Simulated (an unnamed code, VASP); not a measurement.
**Li (linear Li chain): VASP beside the unnamed code**

Aim: how closely do two programs agree when they are given the same cell, functional and k mesh? The structure shown is the end of the unnamed-code relaxation below.

Main program and level: unnamed code; plane waves, with VASP 6.6.1 beside it; RPBE.

## 1. Set-up

The cell holds 1 atom: 1 Li. Its edges and angles: a = 7.500 Å, b = 7.500 Å, c = 3.029 Å, α = 90.0°, β = 90.0°, γ = 90.0°. Vacuum lies along a and b. The structure's axis is c.

## 2. The unnamed code: relaxation, RPBE

The unnamed code runs on its default PAW (the set named soft_2) files.

This run makes the geometry at which the two programs are then compared.

input.yaml

```yaml
crystal:
  lattice:
    - [7.5, 0.0, 0.0]
    - [0.0, 7.5, 0.0]
    - [0.0, 0.0, 2.3808]
  atoms:
    - { symbol: Li, position: [0.5, 0.5, 0.0], spin: 0.5 }
magnetization:
  spin_polarized: true
kpoints:
  mp_grid: { grid: [1, 1, 34] }
scf:
  occupations: { method: fermi_dirac, width: 0.05 }
hamiltonian:
  xc: rpbe
relax:
  cell: { fix: [a, b, alpha, beta, gamma] }
  max_steps: 60
```

Run with:

```console
$ dft run input.yaml --threads 4 --pin off --max-ram 8192MiB --backend cpu --events-out ev --progress --plain --runs-dir out
```

Numbers of over 12 decimals in the logs are rounded to 6 here.

The log of the run:

```text
Engine: dft, aarch64-unknown-linux-gnu
Pseudopotentials: kind: paw
Pseudopotential: Li, paw, valence charge 3, recommended cutoff 420 eV (normal), Li.paw
Functional definition: RPBE
  parameter kappa = 0.804
  parameter beta = 0.066725
  exchange = rpbe_x(kappa = kappa, mu = beta*pi^2/3)
  correlation = pbe_c(beta = beta)
Crystal: 1 atoms, lattice volume = 133.920 Å³
Basis set: ecut = 420 eV, 2599 PW (Γ), exchange–correlation on 108×108×32 points (8 copies of the dense FFT grid, shifted against one another)
Bands: 6, of which v1, the nominal top of the filled ones, is band 2 counted from 1 (1 counted from 0)
Symmetry: 16 space group operations
Space group: P4/mmm (ITA 123), of the structure as read, at distance tolerance 5.1e-5 Å
Magnetic group: BNS 123.339 (UNI 999), of the structure as read, at distance tolerance 5.1e-5 Å
k-points: 18 of 34
Non-local potential: Li, projectors of the file, l = 0: 3, l = 1: 2, l = 2: 1
PAW form: soft (Blöchl's): semilocal exchange-correlation on the pseudo side does not see the compensation charge
PAW one-centre angular grid: Li, 110 points (default); XC on 64 Gauss nodes
Initial density: superposition of atomic densities (neutral atoms: chi_scale 0, normalization atom)
Starting moments: Σ|m| = 0.5 μB on 1 of 1 site
Initial wavefunctions: pseudopotential atomic-orbital guess
Functional: x = rpbe, c = pbe(β = 0.066725)
iter 1 solved again at ethr=1.64e-3 eV; its pass at ethr=3.10e-3 eV (dr2=4.91e-2 eV) is discarded
SCF iter   1: F=—  HF=-204.107207 eV  |F-HF|=—  |Δ(HF+E_count)|=         —  Δρ=1.93e-2 (↑1.87e-2 ↓1.93e-2)  dr2=4.96e-2  dr2_m=4.40e-1  M=0.081 μB ∫|m|=0.082 μB  β_m=0.30  ethr=1.64e-3  ⟨swp⟩=1.0  Hψ=2282  notcnv=0
preconditioner: auto → LDOS  [metal: Δε(μ)=0.073 eV  Ē_g=4.775 eV  σ=0.050 eV  W_gap=0.35  n_scr=8 (ndim 8)  ℏωp=3.2 eV  f_vac=0.288  D(μ)=0.57/eV (n_scr^D=4)]
spin=Collinear: LDOS preconditioning applied to the charge; magnetization (m = ρ↑ − ρ↓) channel mixes plain (no charge-response kernel on spin).
SCF iter   2: F=—  HF=-204.201809 eV  |F-HF|=—  |Δ(HF+E_count)|=   9.46e-2  Δρ=1.37e-2 (↑1.32e-2 ↓1.37e-2)  dr2=3.25e-2  dr2_m=2.20e-1  M=0.064 μB ∫|m|=0.065 μB  β_m=0.30  ethr=1.64e-3  ⟨swp⟩=2.0  Hψ=300  notcnv=0
SCF iter   3: F=—  HF=-204.245886 eV  |F-HF|=—  |Δ(HF+E_count)|=   4.41e-2  Δρ=9.54e-3 (↑9.54e-3 ↓9.44e-3)  dr2=7.14e-4  dr2_m=1.10e-1  M=0.049 μB ∫|m|=0.050 μB  β_m=0.30  ethr=1.08e-3  ⟨swp⟩=2.4  Hψ=408  notcnv=0
SCF iter   4: F=—  HF=-204.272403 eV  |F-HF|=—  |Δ(HF+E_count)|=   2.65e-2  Δρ=6.75e-3 (↑6.75e-3 ↓6.71e-3)  dr2=4.20e-4  dr2_m=5.54e-2  M=0.038 μB ∫|m|=0.039 μB  β_m=0.30  ethr=2.38e-5  ⟨swp⟩=2.0  Hψ=432  notcnv=0
SCF iter   5: F=—  HF=-204.287384 eV  |F-HF|=—  |Δ(HF+E_count)|=   1.50e-2  Δρ=4.79e-3 (↑4.74e-3 ↓4.79e-3)  dr2=1.99e-5  dr2_m=2.79e-2  M=0.028 μB ∫|m|=0.029 μB  β_m=0.30  ethr=1.40e-5  ⟨swp⟩=2.9  Hψ=448  notcnv=0
SCF iter   6: F=—  HF=-204.294297 eV  |F-HF|=—  |Δ(HF+E_count)|=   6.91e-3  Δρ=3.40e-3 (↑3.37e-3 ↓3.40e-3)  dr2=3.61e-6  dr2_m=1.40e-2  M=0.022 μB ∫|m|=0.023 μB  β_m=0.30  ethr=6.65e-7  ⟨swp⟩=2.0  Hψ=420  notcnv=0
SCF iter   7: F=—  HF=-204.297851 eV  |F-HF|=—  |Δ(HF+E_count)|=   3.55e-3  Δρ=2.40e-3 (↑2.40e-3 ↓2.40e-3)  dr2=4.36e-7  dr2_m=7.08e-3  M=0.017 μB ∫|m|=0.018 μB  β_m=0.30  ethr=1.20e-7  ⟨swp⟩=2.0  Hψ=384  notcnv=0
Mixer restart at iter 7: flushing history
spin-set hold released at iteration 7 (site moments contracting): the magnetisation degrees of freedom join the quasi-Newton model from the next iteration; the mixer history was flushed
SCF iter   8: F=—  HF=-204.299706 eV  |F-HF|=—  |Δ(HF+E_count)|=   1.86e-3  Δρ=1.71e-3 (↑1.71e-3 ↓1.71e-3)  dr2=1.72e-7  dr2_m=3.58e-3  M=0.014 μB ∫|m|=0.014 μB  β_m=0.65  ethr=1.45e-8  ⟨swp⟩=2.0  Hψ=274  notcnv=0
[...]
Crystal: 1 atoms, lattice volume = 170.371 Å³
[...]
preconditioner: auto → none  [insulator: Δε(μ)=0.169 eV  Ē_g=3.957 eV  σ=0.050 eV  W_gap=0.69  n_scr=8 (ndim 8)  ℏωp=2.8 eV  f_vac=0.312  D(μ)=0.65/eV (n_scr^D=0)  ε∞_Penn≈1.5]
[...]
the starting moments were not kept: the SCF closed with an absolute magnetisation of 3.8e-6 μB, where they sum to 0.5 μB in size (1 site). That is at most 0.1 of that sum. Measured as dr2_m measures the in/out step, that magnetisation stands 1.2e-12 eV from none, at or under the dr2_threshold of 1.0e-11 eV: it is no larger than a step whose dr2_m would equal this threshold.
SCF 8 converged in 7 iterations: F = -204.548727 eV  dr2 = 1.54e-13
relax step   8: F+E_penalty+E_count = -204.54872690 eV  Δ(F+E_penalty+E_count) = -3.973e-5 eV  max|allowed force component| = 0.000e0 eV/Å  Δτ_max = 0.0000 Å  P = -0.187 GPa  Ω = 170.371 Å³  energy of the carried Pulay correction = -3.848e-5 eV  fix = [a, b, alpha, beta, gamma]  reactions: a -0.280, b -0.280 GPa  (7 SCF iters, accepted)
Basis set: ecut = 420 eV, 3339 PW (Γ), exchange–correlation on 108×108×48 points (8 copies of the dense FFT grid, shifted against one another)
Initial wavefunctions: pseudopotential atomic-orbital guess (no wavefunctions were taken with the density)
[...]
preconditioner: auto → none  [insulator: Δε(μ)=0.170 eV  Ē_g=3.894 eV  σ=0.050 eV  W_gap=0.69  n_scr=8 (ndim 8)  ℏωp=2.8 eV  f_vac=0.311  D(μ)=0.64/eV (n_scr^D=0)  ε∞_Penn≈1.5]
[...]
SCF iter   5: F=—  HF=-204.551098 eV  |F-HF|=—  |Δ(HF+E_count)|=   3.15e-4  Δρ=5.54e-6 (↑5.54e-6 ↓5.53e-6)  dr2=6.23e-7  dr2_m=3.93e-14  M=-0.000 μB ∫|m|=0.000 μB  β_m=0.79  ethr=3.84e-7  ⟨swp⟩=2.1  Hψ=362  notcnv=0
SCF iter   6: F=—  HF=-204.551110 eV  |F-HF|=—  |Δ(HF+E_count)|=   1.19e-5  Δρ=1.44e-6 (↑1.44e-6 ↓1.43e-6)  dr2=6.05e-8  dr2_m=1.30e-14  M=-0.000 μB ∫|m|=0.000 μB  β_m=0.89  ethr=2.08e-8  ⟨swp⟩=2.1  Hψ=316  notcnv=0
SCF iter   7: F=—  HF=-204.551110 eV  |F-HF|=—  |Δ(HF+E_count)|=   7.23e-8  Δρ=4.81e-7 (↑4.81e-7 ↓4.79e-7)  dr2=1.65e-8  dr2_m=2.67e-15  M=-0.000 μB ∫|m|=0.000 μB  β_m=0.95  ethr=2.02e-9  ⟨swp⟩=1.9  Hψ=250  notcnv=0
SCF iter   8: F=—  HF=-204.551110 eV  |F-HF|=—  |Δ(HF+E_count)|=   2.73e-8  Δρ=1.04e-7 (↑1.04e-7 ↓1.03e-7)  dr2=4.85e-10  dr2_m=5.41e-16  M=-0.000 μB ∫|m|=0.000 μB  β_m=0.97  ethr=5.50e-10  ⟨swp⟩=1.7  Hψ=240  notcnv=0
SCF iter   9: F=—  HF=-204.551128 eV  |F-HF|=—  |Δ(HF+E_count)|=   1.79e-5  Δρ=2.86e-7 (↑2.86e-7 ↓2.86e-7)  dr2=4.53e-10  dr2_m=1.03e-16  M=-0.000 μB ∫|m|=0.000 μB  β_m=0.99  ethr=1.62e-11  ⟨swp⟩=2.9  Hψ=400  notcnv=0
SCF iter  10: F=—  HF=-204.551128 eV  |F-HF|=—  |Δ(HF+E_count)|=   1.77e-8  Δρ=2.73e-7 (↑2.73e-7 ↓2.73e-7)  dr2=4.83e-10  dr2_m=4.77e-17  M=-0.000 μB ∫|m|=0.000 μB  β_m=0.99  ethr=1.51e-11  ⟨swp⟩=1.6  Hψ=238  notcnv=0
SCF iter  11: F=—  HF=-204.551128 eV  |F-HF|=—  |Δ(HF+E_count)|=   1.43e-8  Δρ=2.50e-7 (↑2.50e-7 ↓2.50e-7)  dr2=3.49e-10  dr2_m=2.58e-17  M=-0.000 μB ∫|m|=0.000 μB  β_m=1.00  ethr=1.51e-11  ⟨swp⟩=1.7  Hψ=240  notcnv=0
SCF iter  12: F=—  HF=-204.551128 eV  |F-HF|=—  |Δ(HF+E_count)|=   5.91e-8  Δρ=1.64e-7 (↑1.64e-7 ↓1.64e-7)  dr2=1.43e-10  dr2_m=4.26e-19  M=0.000 μB ∫|m|=0.000 μB  β_m=1.00  ethr=1.16e-11  ⟨swp⟩=1.9  Hψ=250  notcnv=0
SCF iter  13: F=—  HF=-204.551128 eV  |F-HF|=—  |Δ(HF+E_count)|=   2.37e-8  Δρ=1.14e-7 (↑1.14e-7 ↓1.14e-7)  dr2=7.50e-11  dr2_m=1.43e-18  M=0.000 μB ∫|m|=0.000 μB  β_m=1.00  ethr=4.78e-12  ⟨swp⟩=1.9  Hψ=250  notcnv=0
SCF iter  14: F=-204.551128 eV  HF=-204.551128 eV  |F-HF|=8.81e-11  |Δ(HF+E_count)|=   2.23e-8  Δρ=8.22e-9 (↑8.22e-9 ↓8.19e-9)  dr2=3.65e-13  dr2_m=3.97e-18  M=0.000 μB ∫|m|=0.000 μB  ethr=1.00e-12  ⟨swp⟩=2.8  Hψ=716  notcnv=0
the starting moments were not kept: the SCF closed with an absolute magnetisation of 6.7e-9 μB, where they sum to 0.5 μB in size (1 site). That is at most 0.1 of that sum. Measured as dr2_m measures the in/out step, that magnetisation stands 3.3e-18 eV from none, at or under the dr2_threshold of 1.0e-11 eV: it is no larger than a step whose dr2_m would equal this threshold.
SCF 9 converged in 14 iterations: F = -204.551128 eV  dr2 = 3.65e-13
relax step   9: F+E_penalty+E_count = -204.55112817 eV  Δ(F+E_penalty+E_count) = -2.401e-3 eV  max|allowed force component| = 0.000e0 eV/Å  Δτ_max = 0.0000 Å  P = -0.169 GPa  Ω = 170.371 Å³  fix = [a, b, alpha, beta, gamma]  reactions: a -0.276, b -0.276 GPa  stress off target by 4.58e-2 GPa on what of the cell is left free  SCF on the basis re-selected at this cell (its energy is not comparable with the rows above)  (14 SCF iters)
basis re-selected at this cell: Δ(F+E_penalty+E_count) = -2.401e-3 eV, ΔP = +0.018 GPa vs the last step (what re-selecting the basis moved, of the pressure what is left beyond the Pulay correction that the steps carried, after the strain that the cell walked since its last selection, with what the two solves' SCF thresholds leave and, on support functions, any second-order correction that the steps lacked; it is no measure of the basis error at this ecutwfc). The dense FFT grid was sized anew with the basis: this SCF ran on 54×54×24 points, the steps before it on 54×54×16, so part of this shift can come from that change (see relax.cell in the input reference). [rest of the remark cut]
SCF converged after 14 iterations
Magnetization: 0.0000 μB (1.5000 up, 1.5000 down)
Absolute magnetization: 0.0000 μB (∫|ρ↑−ρ↓|, with the PAW one-centre terms)
Spin contamination: 0.0000 ħ² per cell (⟨S²⟩ above its minimum at these occupations)
Per-site moments (μB) at R_I (Å): [(2.201483479252668e-9, 1.249386)]
Free energy (F): -204.551128 eV
Harris-Foulkes:  -204.551128 eV  (|F-HF|=8.81e-11)
Internal energy: -204.545576 eV  (E = F + TS)
E sigma→0 (E₀):  -204.548352 eV
Entropy (-TS):   -0.005552 eV (-5.552 meV/atom)
Fermi energy:    -2.755965 eV
--- Per-component energies (eV) ---
  E_band       = -105.005012
  E_kinetic    = 19.508543
  E_local      = -208.926734  (includes V_loc(G=0)·N_el)
  E_nonlocal   = -33.336361
  E_hartree    = 70.738903
  E_xc         = -8.753242
  E_vxc        = -11.076659  (∫ρ·V_xc dr)
  E_paw        = -21.538403  (= ΣΔE_a)
  E_vpaw       = -12.651621  (= ΣTr[D̂ρ^β])
  E_aug_tail   = 0.000012  (compensation charges beyond the density's cutoff)
  E_ewald      = -22.238293
  E_smearing   = -0.005552  (= −TS)
  E_closure    = -0.000000  (closes the sum)
  Σ components = -204.551128   (vs F -204.551128, Δ=0.00e0)
--- Forces (eV/Å), atoms counted from 1 ---
  atom   1  Li     0.00000000    -0.00000000    -0.00000000
  max |Σ_I F_I| component: 6.31e-30 eV/Å
--- Stress (GPa, compression-positive) ---
       -0.275812      -0.000000      -0.000000
       -0.000000      -0.275812       0.000000
       -0.000000       0.000000       0.045826
  P = ⅓ Tr σ = -0.1686 GPa (-1.686 kbar)
--- Relaxed structure (8 steps of the walk, 8 accepted, 1 SCFs on fresh bases) ---
  F+E_penalty+E_count = -204.55112817 eV   max|allowed force component| = 0.000e0 eV/Å   (the final SCF, on the basis selected at the relaxed cell)
  cell:  # Å, volume = 170.3709 Å³
    - [7.5, 0.0, 0.0]
    - [0.0, 7.5, 0.0]
    - [0.0, 0.0, 3.028816]
  atoms:
    - { symbol: Li, position: [0.5, 0.5, 0.0] }
```

Wall time 10 s (4 threads of Arm Neoverse V1, shared host).

## 3. VASP: single point, RPBE

The same cell, functional, mesh and smearing now go to VASP, with its own data sets.

Lines of VASP's logs that name or quote its potential files are left out.

INCAR

```
SYSTEM = Li
PREC = Accurate
ENCUT = 750
EDIFF = 1E-06
NELM = 200
ISMEAR = -1
SIGMA = 0.05
LREAL = .FALSE.
ALGO = Normal
GGA = RP
NBANDS = 8
ISPIN = 2
MAGMOM = 0
LORBIT = 11
LWAVE = .FALSE.
LCHARG = .FALSE.
ISIF = 2
LASPH = .TRUE.
GGA_COMPAT = .FALSE.
```

POSCAR

```
Li
1.0
    7.5000000000      0.0000000000      0.0000000000
    0.0000000000      7.5000000000      0.0000000000
    0.0000000000      0.0000000000      3.0288155704
Li
1
Direct
    0.5000000000      0.5000000000      0.0000000000
```

KPOINTS

```
Automatic mesh
0
Gamma
1 1 34
0 0 0
```

The projector-augmented-wave data sets are Li_sv (PBE family, release 64).

Run with:

```console
$ mpirun -np 1 vasp_std
```

The log of the run:

```text
[banner, memory and clock lines left out]
running    1 mpi-ranks, on    1 nodes
 distrk:  each k-point on    1 cores,    1 groups
 distr:  one band on    1 cores,    1 groups

 POSCAR found type information on POSCAR Li
 POSCAR found :  1 types and       1 ions
|                                                                             |
|               ----> ADVICE to this user running VASP <----                  |
|                                                                             |
|     You enforced a specific xc type in the INCAR file but a different       |
|     [... a line on the potential file left out ...]
|     I HOPE YOU KNOW WHAT YOU ARE DOING!                                     |
|                                                                             |

 LDA part: xc-table for (Slater+PW92), standard interpolation
 POSCAR, INCAR and KPOINTS ok, starting setup
 FFT: planning ... GRIDC
 FFT: planning ... GRID_SOFT
 FFT: planning ... GRID
 WAVECAR not read
 entering main loop
       N       E                     dE             d eps       ncg     rms          rms(c)
DAV:   1     0.397707127063E+01    0.39771E+01   -0.15933E+03   576   0.232E+02
DAV:   2     0.105356482085E+01   -0.29235E+01   -0.29006E+01   744   0.250E+01
DAV:   3    -0.833584206601E+00   -0.18871E+01   -0.18689E+01  1008   0.207E+01
DAV:   4    -0.911646323193E+00   -0.78062E-01   -0.77914E-01   680   0.529E+00
DAV:   5    -0.913384564743E+00   -0.17382E-02   -0.17382E-02   872   0.878E-01    0.338E-01
DAV:   6    -0.917424726758E+00   -0.40402E-02   -0.16904E-03   736   0.229E-01    0.231E-01
DAV:   7    -0.919502673630E+00   -0.20779E-02   -0.96229E-03   624   0.399E-01    0.706E-02
DAV:   8    -0.919763354131E+00   -0.26068E-03   -0.13533E-03   904   0.182E-01    0.303E-02
DAV:   9    -0.919768321151E+00   -0.49670E-05   -0.85414E-05   728   0.474E-02    0.140E-02
DAV:  10    -0.919788211998E+00   -0.19891E-04   -0.19349E-05   600   0.189E-02    0.829E-03
DAV:  11    -0.919867962271E+00   -0.79750E-04   -0.16274E-04   576   0.538E-02    0.353E-03
DAV:  12    -0.919871329238E+00   -0.33670E-05   -0.15839E-05   640   0.234E-02    0.150E-03
DAV:  13    -0.919875444363E+00   -0.41151E-05   -0.10580E-05   576   0.166E-02    0.863E-04
DAV:  14    -0.919877359621E+00   -0.19153E-05   -0.93422E-06   576   0.205E-02    0.715E-04
DAV:  15    -0.919877492941E+00   -0.13332E-06   -0.66546E-06   576   0.204E-02
   1 F= -.91987749E+00 E0= -.91709205E+00  d E =-.557088E-02  mag=     0.0000
```

OUTCAR, selected parts (step 3):

```text
ion  position               nearest neighbor table
   1  0.500  0.500  0.000-

  LATTYP: Found a simple tetragonal cell.
 ALAT       =     7.5000000000
 C/A-ratio  =     0.4038420761

 Subroutine GETGRP returns: Found 16 space group operations
 (whereof 16 operations were pure point group operations)

The static configuration has the point symmetry D_4h.

 Found     18 irreducible k-points:

   k-points           NKPTS =     18   k-points in BZ     NKDIM =     18   number of bands    NBANDS=      8

   dimension x,y,z NGX =    70 NGY =   70 NGZ =   28
   dimension x,y,z NGXF=   140 NGYF=  140 NGZF=   56

   ENCUT  =  750.0 eV  55.12 Ry    7.42 a.u.  16.75 16.75  6.76*2*pi/ulx,y,z

   NELECT =       3.0000    total number of electrons

 k-points in reciprocal lattice and weights: Automatic mesh
   0.00000000  0.00000000  0.00000000       0.029
   0.00000000  0.00000000  0.02941176       0.059
   0.00000000  0.00000000  0.05882353       0.059
   0.00000000  0.00000000  0.08823529       0.059
   0.00000000  0.00000000  0.11764706       0.059
   0.00000000  0.00000000  0.14705882       0.059
   0.00000000  0.00000000  0.17647059       0.059
   0.00000000  0.00000000  0.20588235       0.059
   0.00000000  0.00000000  0.23529412       0.059
[...]
0.00000000  0.00000000  0.47058824       0.059
   0.00000000  0.00000000  0.50000000       0.029

 average (electrostatic) potential at core
       1 -70.1113

 E-fermi :  -2.8041

 spin component 1
 k-point     1 :       0.0000    0.0000    0.0000
  band No.  band energies     occupation
      1     -50.9522      1.00000
      2      -3.5599      1.00000
      3      -1.0155      0.00000
      4      -1.0155      0.00000
      5       0.4921      0.00000
      6       1.1504      0.00000
      7       3.0286      0.00000
    ...

 k-point     2 :       0.0000    0.0000    0.0294
  band No.  band energies     occupation
      1     -50.9521      1.00000
      2      -3.5491      1.00000
      3      -1.0016      0.00000
      4      -1.0016      0.00000
      5       0.5035      0.00000
      6       1.1646      0.00000
      7       3.0428      0.00000
    ...

 k-point     3 :       0.0000    0.0000    0.0588
  band No.  band energies     occupation
      1     -50.9520      1.00000
      2      -3.5168      1.00000
      3      -0.9598      0.00000
      4      -0.9598      0.00000
      5       0.5379      0.00000
      6       1.2071      0.00000
      7       3.0853      0.00000
    ...

 k-point     4 :       0.0000    0.0000    0.0882
  band No.  band energies     occupation
      1     -50.9518      1.00000
      2      -3.4632      1.00000
      3      -0.8903      0.00000
      4      -0.8903      0.00000
      5       0.5948      0.00000
      6       1.2780      0.00000
      7       3.1562      0.00000
    ...

 k-point     5 :       0.0000    0.0000    0.1176
  band No.  band energies     occupation
      1     -50.9514      1.00000
      2      -3.3884      0.99999
      3      -0.7930      0.00000
      4      -0.7930      0.00000
      5       0.6738      0.00000
      6       1.3773      0.00000
      7       3.2554      0.00000
    ...

 k-point     6 :       0.0000    0.0000    0.1471
  band No.  band energies     occupation
      1     -50.9510      1.00000
      2      -3.2930      0.99994
      3      -0.6681      0.00000
      4      -0.6681      0.00000
      5       0.7739      0.00000
      6       1.5049      0.00000
      7       3.3829      0.00000
    ...

  Total       -0.3138079     -0.3138079      0.0296364      0.0000000     -0.0000000      0.0000000
  in kB       -2.9510671     -2.9510671      0.2787027      0.0000000     -0.0000000      0.0000000
  external PRESSURE =      -1.8744772 kB  Pullay stress =       0.0000000 kB

  energy-cutoff  :      750.00
  volume of cell :      170.37
      direct lattice vectors                 reciprocal lattice vectors
     7.500000000  0.000000000  0.000000000     0.133333333  0.000000000  0.000000000
     0.000000000  7.500000000  0.000000000     0.000000000  0.133333333  0.000000000
     0.000000000  0.000000000  3.028815570     0.000000000  0.000000000  0.330162064

 POSITION                                       TOTAL-FORCE (eV/Angst)
 -----------------------------------------------------------------------------------
      3.75000      3.75000      0.00000         0.000000      0.000000      0.000000
 -----------------------------------------------------------------------------------
    total drift:                                0.000000      0.000000      0.000000

  FREE ENERGIE OF THE ION-ELECTRON SYSTEM (eV)
  ---------------------------------------------------
  free  energy   TOTEN  =        -0.9198774929 eV

  energy  without entropy=       -0.9143066094  energy(sigma->0) =       -0.91709205

 total charge
# of ion       s       p       d       tot
------------------------------------------
    1        2.039   0.005   0.000   2.044

 magnetization (x)
# of ion       s       p       d       tot
------------------------------------------
    1       -0.000   0.000   0.000   0.000

[... 6 further parts left out ...]
```

This run allows spin, but its moments start at zero, where symmetry between the spins tends to hold them. Its electron count is odd, so without a moment it is a metal by construction.

## 4. Comparison

Known differences besides the potentials themselves: the cutoff is 420 eV in the unnamed code and 750 eV in VASP; the unnamed code's pressure holds a Pulay correction, VASP's none. Total energies have different zeros and are not compared.

Compared:

| quantity | unnamed code | VASP | difference |
| --- | --- | --- | --- |
| pressure (GPa) | -0.17 | -0.19 | +0.02 |

## 5. What came out

```json
{
 "difference in pressure (single point, RPBE)": "0.019 GPa"
}
```

What this shows: The difference in pressure is 0.019 GPa (single point, RPBE), within the 1 GPa picked in this series as the mark of a large difference. How closely two codes agree says nothing of how well the functional describes the real material.

[Lines on the potential files, build, host, timing and source positions are cut from VASP's logs without a mark.]

[Logs are printed without paths, hosts, clocks, repeated set-up lines and the standing remarks that a program may print on its own settings, such as how far it seeks lower states.]

[Hosts, paths, dates, database ids (printed as entryN), source tags and the programs' standing remarks are cut or masked in the printed files.]

[VASP runs that did not converge can be left out without a line of their own.]
